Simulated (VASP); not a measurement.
# CuBi2F6 (I4/mmm) in VASP: single point with r2SCAN

Aim: the single point of CuBi2F6 with r2SCAN.

Everything below comes from runs of VASP 6.6.1. Logs are shortened: lines on timing, memory, paths and dates and some standing lists are left out, and cuts for length are marked.

**1. The structure**

Symmetry: I4/mmm, No. 139, tetragonal system. Conventional cell: a = 5.889 Å, b = 5.889 Å, c = 8.323 Å, α = 90.00°, β = 90.00°, γ = 90.00°. F (site symmetry 4mm) has 1 Cu at 1.66 Å as nearest neighbours. F (site symmetry m2m) is surrounded by 1 Cu at 1.64 Å. Around Bi (site symmetry -4m2) lie 12 F at 2.98 Å. Cu (site symmetry 4/mmm) is surrounded by 6 F at 1.64 to 1.66 Å.

The cell was built by a generator and needn't be a form met in nature.

**2. Single point, r2SCAN**

Input file POSCAR:

```
CuBi2F6
1.0
   -2.9446484900      2.9446484900      4.1615287300
    2.9446484900     -2.9446484900      4.1615287300
    2.9446484900      2.9446484900     -4.1615287300
F Bi Cu
6 2 1
Direct
    0.1990000000      0.1990000000      0.0000000000
    0.8010000000      0.8010000000      0.0000000000
    0.1970000000      0.1970000000      0.3940000000
    0.1970000000      0.8030000000      0.0000000000
    0.8030000000      0.8030000000      0.6060000000
    0.8030000000      0.1970000000      0.0000000000
    0.7500000000      0.2500000000      0.5000000000
    0.2500000000      0.7500000000      0.5000000000
    0.0000000000      0.0000000000      0.0000000000
```

Input file INCAR.step1:

```
SYSTEM = CuBi2F6
  PREC = Accurate
  ENCUT = 520
  ISMEAR = -5
  SIGMA = 0.1262
  LREAL = .FALSE.
  LASPH = .TRUE.
  NELM = 80
  LMAXMIX = 4
  GGA = PE
  ALGO = Normal
  EDIFF = 1E-4
  LWAVE = .TRUE.
  LCHARG = .FALSE.
```

Input file INCAR.step2:

```
SYSTEM = CuBi2F6
  PREC = Accurate
  ENCUT = 520
  EDIFF = 1E-6
  ISMEAR = -1
  SIGMA = 0.1262
  LREAL = .FALSE.
  LASPH = .TRUE.
  NELM = 80
  ALGO = Normal
  ISIF = 2
  LWAVE = .FALSE.
  LCHARG = .FALSE.
  LMAXMIX = 4
  METAGGA = R2SCAN
  LMIXTAU = .TRUE.
  LORBIT = 11
  ISTART = 1
```

Input file KPOINTS:

```
regular mesh
0
G
  8 8 8
  0 0 0
```

Potentials or basis: VASP PAW PBE potentials, release 64 (F, Bi_d, Cu).

Launch:

```sh
$ cat potpaw_PBE.64/F/POTCAR potpaw_PBE.64/Bi_d/POTCAR potpaw_PBE.64/Cu/POTCAR > POTCAR
$ cp INCAR.step1 INCAR
$ mpirun -np 1 vasp_std > vasp.out
$ cp INCAR.step2 INCAR
$ mpirun -np 1 vasp_std > vasp.out
```

OUTCAR:

```text
SYSTEM = CuBi2F6
   PREC = Accurate
   ENCUT = 520
   EDIFF = 1E-6
   ISMEAR = -1
   LREAL = .FALSE.
   LASPH = .TRUE.
   NELM = 80
   ISIF = 2
   METAGGA = R2SCAN
   LORBIT = 11
   ISTART = 1

 ion  position               nearest neighbor table
   1  0.199  0.199  0.000-   9 1.66
   2  0.801  0.801  0.000-   9 1.66
   3  0.197  0.197  0.394-   9 1.64
   4  0.197  0.803  0.000-   9 1.64
   5  0.803  0.803  0.606-   9 1.64
   6  0.803  0.197  0.000-   9 1.64
   7  0.750  0.250  0.500-
   8  0.250  0.750  0.500-
   9  0.000  0.000  0.000-   3 1.64   5 1.64   4 1.64   6 1.64   1 1.66   2 1.66

  LATTYP: Found a body centered tetragonal cell.
 ALAT       =     5.8892969800
 C/A-ratio  =     1.4132514438

  Lattice vectors:

 A1 = (  -2.9446484900,   2.9446484900,   4.1615287300)
 A2 = (   2.9446484900,  -2.9446484900,   4.1615287300)
 A3 = (   2.9446484900,   2.9446484900,  -4.1615287300)

Analysis of symmetry for initial positions (statically):
=====================================================================
 Subroutine PRICEL returns:
 Original cell was already a primitive cell.

 Routine SETGRP: Setting up the symmetry group for a
 body centered tetragonal supercell.

 Subroutine GETGRP returns: Found 16 space group operations
 (whereof 16 operations were pure point group operations)
 out of a pool of 16 trial point group operations.

The static configuration has the point symmetry D_4h.

Analysis of symmetry for dynamics (positions and initial velocities):
=====================================================================
 Subroutine PRICEL returns:
 Original cell was already a primitive cell.

 Routine SETGRP: Setting up the symmetry group for a
 body centered tetragonal supercell.

 Subroutine GETGRP returns: Found 16 space group operations
 (whereof 16 operations were pure point group operations)
 out of a pool of 16 trial point group operations.

The dynamic configuration has the point symmetry D_4h.

 Subroutine INISYM returns: Found 16 space group operations
 (whereof 16 operations are pure point group operations),
 and found     1 'primitive' translations

----------------------------------------------------------------------------------------

                                     Primitive cell

  volume of cell :     144.3377

  direct lattice vectors                    reciprocal lattice vectors
    -2.944648490  2.944648490  4.161528730     0.000000000  0.169799554  0.120148155
     2.944648490 -2.944648490  4.161528730     0.169799554  0.000000000  0.120148155
     2.944648490  2.944648490 -4.161528730     0.169799554  0.169799554  0.000000000

  length of vectors
     5.887294016  5.887294016  5.887294016     0.208008336  0.208008336  0.240132832

  position of ions in fractional coordinates (direct lattice)
     0.199000000  0.199000000  0.000000000
     0.801000000  0.801000000  0.000000000
     0.197000000  0.197000000  0.394000000
     0.197000000  0.803000000  0.000000000
     0.803000000  0.803000000  0.606000000
     0.803000000  0.197000000  0.000000000
     0.750000000  0.250000000  0.500000000
     0.250000000  0.750000000  0.500000000
     0.000000000  0.000000000  0.000000000

  ion indices of the primitive-cell ions
   primitive index   ion index
                 1           1
                 2           2
                 3           3
                 4           4
                 5           5
                 6           6
                 7           7
                 8           8
                 9           9

----------------------------------------------------------------------------------------

 KPOINTS: regular mesh

Automatic generation of k-mesh.
 Grid dimensions read from file:
 generate k-points for:    8    8    8

 Generating k-lattice:

  Cartesian coordinates                     Fractional coordinates (reciprocal lattice)
     0.000000000  0.021224944  0.015018519     0.125000000  0.000000000  0.000000000
     0.021224944  0.000000000  0.015018519     0.000000000  0.125000000  0.000000000
     0.021224944  0.021224944  0.000000000     0.000000000  0.000000000  0.125000000

  Length of vectors
     0.026001042  0.026001042  0.030016604

  Shift w.r.t. Gamma in fractional coordinates (k-lattice)
     0.000000000  0.000000000  0.000000000

 Subroutine IBZKPT returns following result:
 ===========================================

 Found     59 irreducible k-points:

 Following reciprocal coordinates:
            Coordinates               Weight
  0.000000  0.000000  0.000000      1.000000
  0.125000  0.000000  0.000000      8.000000
  0.250000  0.000000  0.000000      8.000000
  0.375000  0.000000 -0.000000      8.000000
  0.500000  0.000000  0.000000      4.000000
  0.125000  0.125000  0.000000      8.000000
[... 16 lines left out ...]
  0.250000  0.125000  0.125000     16.000000
  0.375000  0.125000  0.125000      8.000000
 [... further k-points ...]
   k-points           NKPTS =     59   k-points in BZ     NKDIM =     59   number of bands    NBANDS=     49
   number of dos      NEDOS =    301   number of ions     NIONS =      9
   total plane-waves  NPLWV = 110592
   dimension x,y,z NGX =    48 NGY =   48 NGZ =   48
   dimension x,y,z NGXF=    96 NGYF=   96 NGZF=   96
   ions per type =               6   2   1
   NGX,Y,Z   is equivalent  to a cutoff of  13.55, 13.55, 13.55 a.u.
   NGXF,Y,Z  is equivalent  to a cutoff of  27.11, 27.11, 27.11 a.u.
 SYSTEM =  CuBi2F6
   PREC   = accura    normal or accurate (medium, high low for compatibility)
   ISTART =      1    job   : 0-new  1-cont  2-samecut
   ICHARG =      0    charge: 1-file 2-atom 10-const
   ISPIN  =      1    spin polarized calculation?
   LNONCOLLINEAR =      F non collinear calculations
   LSORBIT =      F    spin-orbit coupling
   LASPH  =      T    aspherical Exc in radial PAW
   ENCUT  =  520.0 eV  38.22 Ry    6.18 a.u.  10.95 10.95 10.95*2*pi/ulx,y,z
   NELM   =     80;   NELMIN=  2; NELMDL=  0     # of ELM steps
   EDIFF  = 0.1E-05   stopping-criterion for ELM
   LREAL  =      F    real-space projection
   EDIFFG = 0.1E-04   stopping-criterion for IOM
   NSW    =      0    number of steps for IOM
   IBRION =     -1    ionic relax: 0-MD 1-quasi-New 2-CG
   NFREE  =      0    steps in history (QN), initial steepest desc. (CG)
   ISIF   =      2    stress and relaxation
   ISYM   =      2    0-nonsym 1-usesym 2-fastsym
   POTIM  = 0.5000    time-step for ionic-motion
   TEBEG  =    0.0;   TEEND  =   0.0 temperature during run
   PSTRESS=    0.0 pullay stress
   NELECT =      83.0000    total number of electrons
   NUPDOWN=      -1.0000    fix difference up-down
   EMIN   =  10.00;   EMAX   =-10.00  energy-range for DOS
   EFERMI =   0.00;   METHOD = LEGACY
   ISMEAR =    -1;   SIGMA  =   0.13  broadening in eV -4-tet -1-fermi 0-gaus
   EFERMI_NEDOS =   21; number of points for ismear=-14 and -15
   IALGO  =     38    algorithm
   IMIX   =      4    mixing-type and parameters
     AMIX     =   0.40;   BMIX     =  1.00
     AMIX_MAG =   1.60;   BMIX_MAG =  1.00
  volume/ion in A,a.u.               =      16.04       108.23
  Fermi-wavevector in a.u.,A,eV,Ry     =   1.361364  2.572605 25.215839  1.853312
  Thomas-Fermi vector in A             =   2.487946
   LORBIT       =     11    0 simple, 1 ext, 2 COOP (PROOUT), +10 PAW based schemes
   METAGGA = R2SCAN    functional components
   LHFCALC =     F    Hartree Fock is set to
   AEXX    =    0.0000 exact exchange contribution
   IVDW    =     0    specifies the selected vdW correction
   LEPSILON=     F    determine dielectric tensor
   LRPA    =     F    only Hartree local field effects (RPA)
 non-spin polarized calculation
  energy-cutoff  :      520.00
  volume of cell :      144.34
 maximum number of plane-waves:      3916
 NGX is ok and might be reduce to    48

 number of electron      83.0000016 magnetization

 Free energy of the ion-electron system (eV)
  ---------------------------------------------------
  ext. energy  EPLUGINS =         0.00000000
  ---------------------------------------------------
  free energy    TOTEN  =      -153.17794014 eV

  energy without entropy =     -152.76398050  energy(sigma->0) =     -152.97096032

 E-fermi :   4.3977     XC(G=0): -10.1664

 val. band max:        4.3974395404   @ k =   0.1250   0.0000   0.0000
 cond. band min:       4.3993752794   @ k =  -0.3750   0.2500   0.0000
 fundamental gap:      0.0019357389
 Fermi energy:         4.3977496204

 k-point     1 :       0.0000    0.0000    0.0000
  band No.  band energies     occupation
      1     -22.7266      2.00000
      2     -21.6060      2.00000
      3     -21.6060      2.00000
      4     -21.5042      2.00000
      5     -21.4450      2.00000
      6     -21.3665      2.00000
[... 41 lines left out ...]
     48      10.5626      0.00000
     49      11.6693      0.00000

 k-point     2 :       0.1250    0.0000    0.0000
  band No.  band energies     occupation
      1     -22.7234      2.00000
      2     -21.6036      2.00000
      3     -21.6019      2.00000
      4     -21.5003      2.00000
      5     -21.4443      2.00000
      6     -21.3657      2.00000
[... 1136 lines left out ...]
 k-point    24 :       0.3750    0.1250    0.1250
  band No.  band energies     occupation
      1     -22.7005      2.00000
      2     -21.5838      2.00000
      3     -21.5773      2.00000
      4     -21.4685      2.00000
      5     -21.4444      2.00000
      6     -21.3533      2.00000
[... 41 lines left out ...]
     48      11.5362      0.00000
     49      13.6215      0.00000

 [... further k-points ...]

------------------------ aborting loop because EDIFF is reached ----------------------------------------

  FORCE on cell =-STRESS in cart. coord.  units (eV):
  Direction    XX          YY          ZZ          XY          YZ          ZX
  --------------------------------------------------------------------------------------
  -------------------------------------------------------------------------------------
  Total       21.9468894     21.9468894     21.1879396      0.0000000     -0.0000000      0.0000000
  in kB      243.6148455    243.6148455    235.1903513      0.0000000     -0.0000000      0.0000000
  external PRESSURE =     240.8066808 kB  Pullay stress =       0.0000000 kB

 VOLUME and BASIS-vectors are now :
 -----------------------------------------------------------------------------
  energy-cutoff  :      520.00
  volume of cell :      144.34
      direct lattice vectors                 reciprocal lattice vectors
    -2.944648490  2.944648490  4.161528730     0.000000000  0.169799554  0.120148155
     2.944648490 -2.944648490  4.161528730     0.169799554  0.000000000  0.120148155
     2.944648490  2.944648490 -4.161528730     0.169799554  0.169799554  0.000000000

 POSITION                                       TOTAL-FORCE (eV/Angst)
 -----------------------------------------------------------------------------------
      0.00000      0.00000      1.65629         0.000000      0.000000      8.023580
      0.00000      0.00000      6.66677         0.000000     -0.000000     -8.023580
      1.16019      1.16019      0.00000         5.914707      5.914707      0.000000
      1.78446     -1.78446      4.16153        -5.914707      5.914707      0.000000
      1.78446      1.78446      4.16153        -5.914707     -5.914707     -0.000000
     -1.78446      1.78446      4.16153         5.914707     -5.914707      0.000000
      0.00000      2.94465      2.08076         0.000000     -0.000000      0.000000
      2.94465      0.00000      2.08076         0.000000     -0.000000      0.000000
      0.00000      0.00000      0.00000         0.000000      0.000000      0.000000
 -----------------------------------------------------------------------------------
    total drift:                                0.000000     -0.000000      0.000000

  FREE ENERGIE OF THE ION-ELECTRON SYSTEM (eV)
  ---------------------------------------------------
  free  energy   TOTEN  =      -153.1779401370 eV

  energy  without entropy=     -152.7639805037  energy(sigma->0) =     -152.97096032

 total charge

# of ion       s       p       d       tot
------------------------------------------
    1        1.762   4.385   0.000   6.146
    2        1.762   4.385   0.000   6.146
    3        1.762   4.388   0.000   6.151
    4        1.762   4.388   0.000   6.151
    5        1.762   4.388   0.000   6.151
    6        1.762   4.388   0.000   6.151
    7        1.589   0.877   9.900  12.366
    8        1.589   0.877   9.900  12.366
    9        0.614   1.175   9.279  11.067
--------------------------------------------------
tot         14.365  29.251  29.079  72.694
```

It took 21 min on 1 thread of Intel Xeon 6975P-C (Granite Rapids), shared host; peak memory 0.59 GiB.

What came out:

- Free energy: -153.1779 eV
- Pressure: 24.1 GPa
- Largest force: 8.365 eV/Å
- Band gap on the k mesh: none (metal or under the smearing width)
- Valence electrons inside the program's atomic spheres: F 6.15; Bi 12.37; Cu 11.07

Forces on the atoms (eV/Å):
```
F    0.000  0.000  8.024
F    0.000  0.000 -8.024
F    5.915  5.915  0.000
F   -5.915  5.915  0.000
F   -5.915 -5.915  0.000
F    5.915 -5.915  0.000
Bi   0.000  0.000  0.000
Bi   0.000  0.000  0.000
Cu   0.000  0.000  0.000
```

Levels at points of the mesh, in eV from the Fermi level:
```
           k point  band 37  band 38  band 39  band 40  band 41  band 42  band 43  band 44  band 45  band 46
(0.00, 0.00, 0.00)    -3.95    -3.90    -3.90     0.03     0.08     0.60     0.63     0.63     1.52     1.53
(0.50, 0.00, 0.00)    -3.65    -3.62    -3.30    -0.24    -0.22    -0.17    -0.12     0.72     0.74     0.83
(0.50, 0.50, 0.00)    -3.45    -3.41    -3.30    -1.61    -0.11    -0.10     0.04     0.10     0.95     1.33
(0.50, 0.50, 0.50)    -3.40    -3.40    -3.34    -1.62    -0.08    -0.08     0.06     0.09     0.95     1.34
```

Caveat: so large a pressure means that the cell lies far from this level's equilibrium, or that cutoff or potentials fall short; the potentials were made for another functional, which shifts forces and pressure; spin-orbit coupling is left out, which moves the levels of the heavy elements; an odd number of electrons without spin polarisation forces a metal; a magnetic or distorted state may lie lower; the run has no spin polarisation; semilocal functionals often make such compounds metallic where correlation or magnetic order opens a gap, which also shifts bond lengths.
